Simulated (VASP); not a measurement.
# WS2F (P4/mmm) in VASP: single point with PBE

Aim: the single point of WS2F with PBE.

Everything below comes from runs of VASP 6.6.1. Logs are shortened: lines on timing, memory, paths and dates and some standing lists are left out, and cuts for length are marked.

## (1) The cell of the first run

The structure is tetragonal, space group P4/mmm (No. 123). Conventional cell: a = 4.631 Å, b = 4.631 Å, c = 4.111 Å, α = 90.00°, β = 90.00°, γ = 90.00°. W (site symmetry 4/mmm) has 2 F at 2.06 Å and 4 S at 2.32 Å within 2.7 Å. S (site symmetry mmm) has 2 W at 2.32 Å and 4 F at 3.10 Å within 3.1 Å. F (site symmetry 4/mmm) has 2 W at 2.06 Å within 2.7 Å.

The cell was generated, and may not be a known phase.

## (2) Single point, PBE

INCAR

```
  PREC = Accurate
  ENCUT = 600
  EDIFF = 1E-6
  ISMEAR = 0
  SIGMA = 0.1
  LREAL = False
  LASPH = True
  NELM = 120
  ALGO = Normal
  ISIF = 2
  LWAVE = False
  LCHARG = False
  GGA = PE
  NBANDS = 24
  GGA_COMPAT = False
```

KPOINTS

```
regular mesh
0
Gamma
  4 4 4
```

POSCAR

```
WS2F
1.0
    4.6307284045      0.0000000000      0.0000000000
    0.0000000000      4.6307284045      0.0000000000
    0.0000000000      0.0000000000      4.1113982804
W S F
1 2 1
Direct
    0.5000000000      0.5000000000      0.0000000000
    0.5000000000      0.0000000000      0.0000000000
    0.0000000000      0.5000000000      0.0000000000
    0.5000000000      0.5000000000      0.5000000000
```

Potentials or basis: VASP PAW PBE potentials, release 64 (W_sv, S, F).

On the command line:

```sh
> cat potpaw_PBE.64/W_sv/POTCAR potpaw_PBE.64/S/POTCAR potpaw_PBE.64/F/POTCAR > POTCAR
> mpirun -np 1 vasp_std > vasp.out
```

OUTCAR:

```text
PREC = Accurate
   ENCUT = 600
   EDIFF = 1E-6
   ISMEAR = 0
   LREAL = False
   LASPH = True
   NELM = 120
   ISIF = 2
   GGA = PE

 ion  position               nearest neighbor table
   1  0.500  0.500  0.000-   4 2.06   4 2.06   2 2.32   3 2.32   2 2.32   3 2.32
   2  0.500  0.000  0.000-   1 2.32   1 2.32
   3  0.000  0.500  0.000-   1 2.32   1 2.32
   4  0.500  0.500  0.500-   1 2.06   1 2.06

  LATTYP: Found a simple tetragonal cell.
 ALAT       =     4.6307284045
 C/A-ratio  =     0.8878513100

  Lattice vectors:

 A1 = (   4.6307284045,   0.0000000000,   0.0000000000)
 A2 = (   0.0000000000,   4.6307284045,   0.0000000000)
 A3 = (   0.0000000000,   0.0000000000,   4.1113982804)

Analysis of symmetry for initial positions (statically):
=====================================================================
 Subroutine PRICEL returns:
 Original cell was already a primitive cell.

 Routine SETGRP: Setting up the symmetry group for a
 simple tetragonal supercell.

 Subroutine GETGRP returns: Found 16 space group operations
 (whereof 16 operations were pure point group operations)
 out of a pool of 16 trial point group operations.

The static configuration has the point symmetry D_4h.

Analysis of symmetry for dynamics (positions and initial velocities):
=====================================================================
 Subroutine PRICEL returns:
 Original cell was already a primitive cell.

 Routine SETGRP: Setting up the symmetry group for a
 simple tetragonal supercell.

 Subroutine GETGRP returns: Found 16 space group operations
 (whereof 16 operations were pure point group operations)
 out of a pool of 16 trial point group operations.

The dynamic configuration has the point symmetry D_4h.

 Subroutine INISYM returns: Found 16 space group operations
 (whereof 16 operations are pure point group operations),
 and found     1 'primitive' translations

----------------------------------------------------------------------------------------

                                     Primitive cell

  volume of cell :      88.1634

  direct lattice vectors                    reciprocal lattice vectors
     4.630728405  0.000000000  0.000000000     0.215948748  0.000000000  0.000000000
     0.000000000  4.630728405  0.000000000     0.000000000  0.215948748  0.000000000
     0.000000000  0.000000000  4.111398280     0.000000000  0.000000000  0.243226253

  length of vectors
     4.630728405  4.630728405  4.111398280     0.215948748  0.215948748  0.243226253

  position of ions in fractional coordinates (direct lattice)
     0.500000000  0.500000000  0.000000000
     0.500000000  0.000000000  0.000000000
     0.000000000  0.500000000  0.000000000
     0.500000000  0.500000000  0.500000000

  ion indices of the primitive-cell ions
   primitive index   ion index
                 1           1
                 2           2
                 3           3
                 4           4

----------------------------------------------------------------------------------------

 KPOINTS: regular mesh

Automatic generation of k-mesh.
 Grid dimensions read from file:
 generate k-points for:    4    4    4

 Generating k-lattice:

  Cartesian coordinates                     Fractional coordinates (reciprocal lattice)
     0.053987187  0.000000000  0.000000000     0.250000000  0.000000000  0.000000000
     0.000000000  0.053987187  0.000000000     0.000000000  0.250000000  0.000000000
     0.000000000  0.000000000  0.060806563     0.000000000  0.000000000  0.250000000

  Length of vectors
     0.053987187  0.053987187  0.060806563

  Shift w.r.t. Gamma in fractional coordinates (k-lattice)
     0.000000000  0.000000000  0.000000000

 Subroutine IBZKPT returns following result:
 ===========================================

 Found     18 irreducible k-points:

 Following reciprocal coordinates:
            Coordinates               Weight
  0.000000  0.000000  0.000000      1.000000
  0.250000  0.000000  0.000000      4.000000
  0.500000  0.000000  0.000000      2.000000
  0.250000  0.250000  0.000000      4.000000
  0.500000  0.250000  0.000000      4.000000
  0.500000  0.500000  0.000000      1.000000
[... 10 lines left out ...]
  0.500000  0.250000  0.500000      4.000000
  0.500000  0.500000  0.500000      1.000000
   k-points           NKPTS =     18   k-points in BZ     NKDIM =     18   number of bands    NBANDS=     24
   number of dos      NEDOS =    301   number of ions     NIONS =      4
   total plane-waves  NPLWV =  57600
   dimension x,y,z NGX =    40 NGY =   40 NGZ =   36
   dimension x,y,z NGXF=    80 NGYF=   80 NGZF=   72
   ions per type =               1   2   1
   NGX,Y,Z   is equivalent  to a cutoff of  14.36, 14.36, 14.56 a.u.
   NGXF,Y,Z  is equivalent  to a cutoff of  28.72, 28.72, 29.11 a.u.
 SYSTEM =  unknown system
   PREC   = accura    normal or accurate (medium, high low for compatibility)
   ISTART =      0    job   : 0-new  1-cont  2-samecut
   ICHARG =      2    charge: 1-file 2-atom 10-const
   ISPIN  =      1    spin polarized calculation?
   LNONCOLLINEAR =      F non collinear calculations
   LSORBIT =      F    spin-orbit coupling
   LASPH  =      T    aspherical Exc in radial PAW
   ENCUT  =  600.0 eV  44.10 Ry    6.64 a.u.   9.25  9.25  8.21*2*pi/ulx,y,z
   NELM   =    120;   NELMIN=  2; NELMDL= -5     # of ELM steps
   EDIFF  = 0.1E-05   stopping-criterion for ELM
   LREAL  =      F    real-space projection
   EDIFFG = 0.1E-04   stopping-criterion for IOM
   NSW    =      0    number of steps for IOM
   IBRION =     -1    ionic relax: 0-MD 1-quasi-New 2-CG
   NFREE  =      0    steps in history (QN), initial steepest desc. (CG)
   ISIF   =      2    stress and relaxation
   ISYM   =      2    0-nonsym 1-usesym 2-fastsym
   POTIM  = 0.5000    time-step for ionic-motion
   TEBEG  =    0.0;   TEEND  =   0.0 temperature during run
   PSTRESS=    0.0 pullay stress
   NELECT =      33.0000    total number of electrons
   NUPDOWN=      -1.0000    fix difference up-down
   EMIN   =  10.00;   EMAX   =-10.00  energy-range for DOS
   EFERMI =   0.00;   METHOD = LEGACY
   ISMEAR =     0;   SIGMA  =   0.10  broadening in eV -4-tet -1-fermi 0-gaus
   EFERMI_NEDOS =   21; number of points for ismear=-14 and -15
   IALGO  =     38    algorithm
   IMIX   =      4    mixing-type and parameters
     AMIX     =   0.40;   BMIX     =  1.00
     AMIX_MAG =   1.60;   BMIX_MAG =  1.00
  volume/ion in A,a.u.               =      22.04       148.74
  Fermi-wavevector in a.u.,A,eV,Ry     =   1.179823  2.229542 18.939060  1.391982
  Thomas-Fermi vector in A             =   2.316126
   LORBIT       =      0    0 simple, 1 ext, 2 COOP (PROOUT), +10 PAW based schemes
   GGA     = PE    functional components
   LHFCALC =     F    Hartree Fock is set to
   AEXX    =    0.0000 exact exchange contribution
   IVDW    =     0    specifies the selected vdW correction
   LEPSILON=     F    determine dielectric tensor
   LRPA    =     F    only Hartree local field effects (RPA)
 non-spin polarized calculation
 Gauss-broadening in eV      SIGMA  =   0.10
  energy-cutoff  :      600.00
  volume of cell :       88.16
 maximum number of plane-waves:      2965
 NGX is ok and might be reduce to    40
   NGX = 19   NGY = 19   NGZ = 17

 number of electron      33.0000005 magnetization

 Free energy of the ion-electron system (eV)
  ---------------------------------------------------
  ext. energy  EPLUGINS =         0.00000000
  ---------------------------------------------------
  free energy    TOTEN  =       -26.02537261 eV

  energy without entropy =      -26.01659311  energy(sigma->0) =      -26.02098286

 E-fermi :   3.3017     XC(G=0):  -8.7766

 val. band max:        3.2805661753   @ k =   0.5000   0.5000   0.0000
 cond. band min:       3.3097779642   @ k =   0.5000   0.5000   0.2500
 fundamental gap:      0.0292117889
 Fermi energy:         3.3017068854

 k-point     1 :       0.0000    0.0000    0.0000
  band No.  band energies     occupation
      1     -72.5051      2.00000
      2     -36.7606      2.00000
      3     -36.6459      2.00000
      4     -36.6459      2.00000
      5     -22.0358      2.00000
      6     -10.7649      2.00000
[... 16 lines left out ...]
     23       8.3447      0.00000
     24      10.6158      0.00000

 k-point     2 :       0.2500    0.0000    0.0000
  band No.  band energies     occupation
      1     -72.5051      2.00000
      2     -36.7605      2.00000
      3     -36.6499      2.00000
      4     -36.6458      2.00000
      5     -22.0347      2.00000
      6     -10.4926      2.00000
[... 16 lines left out ...]
     23       9.4326      0.00000
     24      11.4990      0.00000

 k-point     3 :       0.5000    0.0000    0.0000
  band No.  band energies     occupation
      1     -72.5051      2.00000
      2     -36.7604      2.00000
      3     -36.6539      2.00000
      4     -36.6457      2.00000
      5     -22.0336      2.00000
      6     -10.2290      2.00000
[... 16 lines left out ...]
     23      10.5092      0.00000
     24      12.2405      0.00000

 k-point     4 :       0.2500    0.2500    0.0000
  band No.  band energies     occupation
      1     -72.5051      2.00000
      2     -36.7604      2.00000
      3     -36.6498      2.00000
      4     -36.6498      2.00000
      5     -22.0336      2.00000
      6     -10.1622      2.00000
[... 16 lines left out ...]
     23      10.1268      0.00000
     24      11.3498      0.00000

 k-point     5 :       0.5000    0.2500    0.0000
  band No.  band energies     occupation
      1     -72.5050      2.00000
      2     -36.7603      2.00000
      3     -36.6538      2.00000
      4     -36.6497      2.00000
      5     -22.0325      2.00000
      6      -9.8309      2.00000
[... 16 lines left out ...]
     23      10.5248      0.00000
     24      11.5954      0.00000

 k-point     6 :       0.5000    0.5000    0.0000
  band No.  band energies     occupation
      1     -72.5050      2.00000
      2     -36.7603      2.00000
      3     -36.6537      2.00000
      4     -36.6537      2.00000
      5     -22.0314      2.00000
      6      -9.3250      2.00000
[... 16 lines left out ...]
     23      10.5414      0.00000
     24      11.2888      0.00000
[... 217 lines left out ...]
 k-point    15 :       0.5000    0.0000    0.5000
  band No.  band energies     occupation
      1     -72.5048      2.00000
      2     -36.8203      2.00000
      3     -36.6526      2.00000
      4     -36.6444      2.00000
      5     -21.5400      2.00000
      6     -10.1687      2.00000
[... 16 lines left out ...]
     23      10.0664      0.00000
     24      11.3221      0.00000

 k-point    16 :       0.2500    0.2500    0.5000
  band No.  band energies     occupation
      1     -72.5048      2.00000
      2     -36.8203      2.00000
      3     -36.6485      2.00000
      4     -36.6485      2.00000
      5     -21.5400      2.00000
      6     -10.0824      2.00000
[... 16 lines left out ...]
     23      10.8703      0.00000
     24      11.3081      0.00000

 k-point    17 :       0.5000    0.2500    0.5000
  band No.  band energies     occupation
      1     -72.5048      2.00000
      2     -36.8202      2.00000
      3     -36.6525      2.00000
      4     -36.6484      2.00000
      5     -21.5393      2.00000
      6      -9.7448      2.00000
[... 16 lines left out ...]
     23       9.5712      0.00000
     24      12.0979      0.00000

 k-point    18 :       0.5000    0.5000    0.5000
  band No.  band energies     occupation
      1     -72.5047      2.00000
      2     -36.8201      2.00000
      3     -36.6524      2.00000
      4     -36.6524      2.00000
      5     -21.5386      2.00000
      6      -9.1906      2.00000
[... 16 lines left out ...]
     23      11.0180      0.00000
     24      11.0180      0.00000

------------------------ aborting loop because EDIFF is reached ----------------------------------------

  FORCE on cell =-STRESS in cart. coord.  units (eV):
  Direction    XX          YY          ZZ          XY          YZ          ZX
  --------------------------------------------------------------------------------------
  -------------------------------------------------------------------------------------
  Total       -0.4033315     -0.4033315      0.8852624      0.0000000      0.0000000      0.0000000
  in kB       -7.3296723     -7.3296723     16.0877173      0.0000000      0.0000000      0.0000000
  external PRESSURE =       0.4761242 kB  Pullay stress =       0.0000000 kB

 VOLUME and BASIS-vectors are now :
 -----------------------------------------------------------------------------
  energy-cutoff  :      600.00
  volume of cell :       88.16
      direct lattice vectors                 reciprocal lattice vectors
     4.630728405  0.000000000  0.000000000     0.215948748  0.000000000  0.000000000
     0.000000000  4.630728405  0.000000000     0.000000000  0.215948748  0.000000000
     0.000000000  0.000000000  4.111398280     0.000000000  0.000000000  0.243226253

 POSITION                                       TOTAL-FORCE (eV/Angst)
 -----------------------------------------------------------------------------------
      2.31536      2.31536      0.00000         0.000000      0.000000      0.000000
      2.31536      0.00000      0.00000         0.000000      0.000000      0.000000
      0.00000      2.31536      0.00000         0.000000      0.000000      0.000000
      2.31536      2.31536      2.05570         0.000000      0.000000      0.000000
 -----------------------------------------------------------------------------------
    total drift:                               -0.000000      0.000000     -0.000000

  FREE ENERGIE OF THE ION-ELECTRON SYSTEM (eV)
  ---------------------------------------------------
  free  energy   TOTEN  =       -26.0253726144 eV

  energy  without entropy=      -26.0165931064  energy(sigma->0) =      -26.02098286
```

Wall time 68 s (1 thread of Intel Xeon (Emerald Rapids), shared host); peak memory 0.25 GiB.

What came out:

| Item | Value |
| --- | --- |
| Free energy | -26.0254 eV |
| Pressure | 0.0 GPa |
| Band gap on the k mesh | zero (an odd number of electrons rules out a gap without spin polarisation) |

Stress tensor (GPa, compression positive):
```
-0.73  0.00  0.00
 0.00 -0.73  0.00
 0.00  0.00  1.61
```

Levels at points of the mesh, in eV from the Fermi level:
```tsv
k point	band 12	band 13	band 14	band 15	band 16	band 17	band 18	band 19	band 20	band 21
(0.00, 0.00, 0.00)	-3.61	-2.29	-2.03	-1.47	-1.47	-1.30	-1.11	-1.11	0.69	0.79
(0.50, 0.00, 0.00)	-4.10	-3.60	-2.96	-2.44	-1.81	-1.43	0.85	1.52	1.76	2.73
(0.50, 0.50, 0.00)	-5.99	-5.57	-3.56	-3.56	-0.02	1.77	1.77	1.77	1.89	7.11
(0.00, 0.00, 0.50)	-3.88	-3.59	-2.08	-1.97	-1.07	-1.07	-0.07	-0.07	0.77	2.30
(0.50, 0.00, 0.50)	-4.00	-3.23	-2.86	-2.76	-2.30	-0.03	1.52	1.57	1.85	6.13
(0.50, 0.50, 0.50)	-6.27	-5.42	-2.70	-2.70	0.04	1.88	1.88	1.89	4.71	4.96
```

Caveat: the k points lie up to 0.38 Å⁻¹ apart, too coarse for converged energies and pressures of a metal; spin-orbit coupling is left out, which moves the levels of the heavy elements; an odd number of electrons without spin polarisation forces a metal; a magnetic or distorted state may lie lower.

The gap in the log of VASP goes by the Fermi energy; the results here count the filled bands.